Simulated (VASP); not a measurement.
Input:

```yaml
crystal:
  lattice:
    - [2.83993, 0.00000, 0.00000]
    - [0.00000, 2.83993, 0.00000]
    - [0.00000, 0.00000, 2.83993]
  atoms:
    - { symbol: Al, position: [0.50000, 0.50000, 0.50000] }
    - { symbol: Fe, position: [0.00000, 0.00000, 0.00000] }
```

These are r2SCAN meta-GGA, VASP's PBE PAW potentials (set 64) (plane waves; VASP) values and carry that method's errors. Run with 480 eV cut-off, 12×12×12 Γ-centred mesh, first-order Methfessel-Paxton smearing of 0.10 eV, potentials Al Fe.

Stress in GPa, positive for a compressed cell; the cube axes lie along x, y and z, and the ions stay on their sites.

| strain | σxx | σyy | σzz |
|---|---|---|---|
| none | 0.22 | 0.22 | 0.22 |
| εxx = -1.5 %, εzz = -1.5 % | 7.49 | 5.05 | 7.49 |
| εxx = -2.0 %, εyy = -2.0 %, εzz = -2.0 % | 13.98 | 13.98 | 13.98 |

### Question
Fit C11 and C12 to these rows, and predict the stress for εxx = +4.0 %, εyy = +4.0 %, εzz = +4.0 %.

### Answer
Least squares on Δσ_i = −C11 ε_i − C12 (ε_j + ε_k) over all components shown gives C11 = 335 GPa and C12 = 172 GPa, and so σxx, σyy, σzz = -26.96, -26.96, -26.96 GPa. The run gave -18.12, -18.12, -18.12 GPa; the difference holds the non-linear terms and numerical noise.

Left out are shears, moved atoms, failed runs and, from the fit, strains over 2.5 %.

The compound is FeAl in the CsCl type structure. The run is not spin-polarised, so no magnetic state was tried. The electron count is odd and the run is not spin-polarised, which forces a metal.
